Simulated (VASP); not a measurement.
Computed with LDA (Ceperley-Alder, Perdew-Zunger), VASP's LDA PAW potentials (set 64) (plane waves; VASP).

VASP input:

File KPOINTS:
```
Regular mesh
0
gamma
12 12 12
0 0 0
```

File POSCAR:
```
ScC
1
    0.0000000000     2.3428750000     2.3428750000
    2.3428750000     0.0000000000     2.3428750000
    2.3428750000     2.3428750000     0.0000000000
Sc C
1 1
Direct
  0.0000000000   0.0000000000   0.0000000000
  0.5000000000   0.5000000000   0.5000000000
```

### INCAR
```
SYSTEM  =  ScC
PREC  =  Accurate; ENCUT  =  520; LREAL  =  .FALSE.
LASPH  =  .TRUE.
EDIFF  =  1E-6; NELM  =  100; ALGO  =  Normal
LMAXMIX  =  4
ISMEAR  =  1; SIGMA  =  0.1
IBRION  =  2; NSW  =  60; ISIF  =  3
EDIFFG  =  -0.01
LWAVE  =  .FALSE.; LCHARG  =  .FALSE.
```

POTCAR, in this order: Sc_sv C (LDA.64 set). Program: vasp_std.

The run wrote:

OSZICAR:
```
       N       E                     dE             d eps       ncg     rms          rms(c)
DAV:   1     0.108165007966E+03    0.10817E+03   -0.69874E+03  1592   0.143E+03
DAV:   2    -0.123511211410E+02   -0.12052E+03   -0.11722E+03  1745   0.416E+02
DAV:   3    -0.199916297423E+02   -0.76405E+01   -0.71708E+01  2664   0.991E+01
DAV:   4    -0.201974591778E+02   -0.20583E+00   -0.20408E+00  2505   0.125E+01
DAV:   5    -0.201993440676E+02   -0.18849E-02   -0.18853E-02  2190   0.100E+00    0.125E+01
DAV:   6    -0.173152431833E+02    0.28841E+01   -0.14778E+01  2583   0.445E+01    0.439E+00
DAV:   7    -0.172537711495E+02    0.61472E-01   -0.25739E-01  2562   0.549E+00    0.285E+00
DAV:   8    -0.172240756490E+02    0.29696E-01   -0.99464E-02  2436   0.333E+00    0.619E-01
DAV:   9    -0.172224282206E+02    0.16474E-02   -0.18106E-03  2457   0.392E-01    0.361E-01
DAV:  10    -0.172215680406E+02    0.86018E-03   -0.38915E-03  2463   0.638E-01    0.314E-02
DAV:  11    -0.172215708751E+02   -0.28345E-05   -0.51917E-05  2810   0.111E-01    0.134E-02
DAV:  12    -0.172215704622E+02    0.41288E-06   -0.96658E-06  2644   0.507E-02
   1 F= -.17221570E+02 E0= -.17221407E+02  d E =-.172216E+02
       N       E                     dE             d eps       ncg     rms          rms(c)
DAV:   1    -0.182307339114E+02   -0.10092E+01   -0.33229E+01  1587   0.110E+02    0.940E+00
DAV:   2    -0.173849968993E+02    0.84574E+00   -0.19287E+00  2330   0.283E+01    0.275E+00
DAV:   3    -0.172388433424E+02    0.14615E+00   -0.37036E-01  2371   0.102E+01    0.959E-01
DAV:   4    -0.172326840361E+02    0.61593E-02   -0.13292E-02  2528   0.194E+00    0.667E-01
DAV:   5    -0.172319967837E+02    0.68725E-03   -0.11608E-03  1860   0.434E-01    0.140E-02
DAV:   6    -0.172319953587E+02    0.14250E-05   -0.37609E-05  2264   0.650E-02    0.549E-03
DAV:   7    -0.172319945391E+02    0.81966E-06   -0.15114E-06  1485   0.148E-02
   2 F= -.17231995E+02 E0= -.17231505E+02  d E =-.104241E-01
       N       E                     dE             d eps       ncg     rms          rms(c)
DAV:   1    -0.174744107544E+02   -0.24242E+00   -0.72657E+00  1644   0.514E+01    0.430E+00
DAV:   2    -0.172917570865E+02    0.18265E+00   -0.51807E-01  2386   0.147E+01    0.117E+00
DAV:   3    -0.172647504643E+02    0.27007E-01   -0.65050E-02  2377   0.291E+00    0.382E-01
DAV:   4    -0.172620756149E+02    0.26748E-02   -0.75254E-03  2398   0.171E+00    0.282E-01
DAV:   5    -0.172618979103E+02    0.17770E-03   -0.37722E-04  1921   0.259E-01    0.122E-02
DAV:   6    -0.172618980883E+02   -0.17796E-06   -0.11941E-05  2247   0.436E-02    0.420E-03
DAV:   7    -0.172618977820E+02    0.30625E-06   -0.55610E-07  1056   0.146E-02
   3 F= -.17261898E+02 E0= -.17261524E+02  d E =-.403273E-01
```

File OUTCAR:
```
------------------------ aborting loop because EDIFF is reached ----------------------------------------
  FORCE on cell =-STRESS in cart. coord.  units (eV):
  Direction    XX          YY          ZZ          XY          YZ          ZX
  --------------------------------------------------------------------------------------
  Total       -0.0027014     -0.0027014     -0.0027014      0.0000000      0.0000000     -0.0000000
  in kB       -0.1779585     -0.1779585     -0.1779585      0.0000000      0.0000000     -0.0000000
  external PRESSURE =      -0.1779585 kB  Pullay stress =       0.0000000 kB
  volume of cell :       24.32
      direct lattice vectors                 reciprocal lattice vectors
     0.000000000  2.299599403  2.299599403    -0.217429175  0.217429175  0.217429175
     2.299599403  0.000000000  2.299599403     0.217429175 -0.217429175  0.217429175
     2.299599403  2.299599403 -0.000000000     0.217429175  0.217429175 -0.217429175
  FREE ENERGIE OF THE ION-ELECTRON SYSTEM (eV)
  ---------------------------------------------------
  free  energy   TOTEN  =       -17.2618977820 eV

  energy  without entropy=      -17.2607763805  energy(sigma->0) =      -17.26152398

 reached required accuracy - stopping structural energy minimisation
```
(Selected blocks of OUTCAR.)

CONTCAR:
```
ScC
   1.00000000000000
     0.0000000000000000    2.2995994031275404    2.2995994031275404
     2.2995994031275404    0.0000000000000000    2.2995994031275404
     2.2995994031275404    2.2995994031275404   -0.0000000000000000
  Sc              C
     1     1
Direct
     0.0000000000000000    0.0000000000000000    0.0000000000000000
     0.5000000000000000    0.5000000000000000    0.5000000000000000
```

Energy and stress use the plane-wave basis of the starting cell.

The structure comes from a computed database's ScC entry (Fm-3m); how it stands against other phases isn't given here. This run relaxes it. Symmetry was kept, so distortions that lower it aren't found. The electron count is odd and the run is not spin-polarised, which forces a metal.
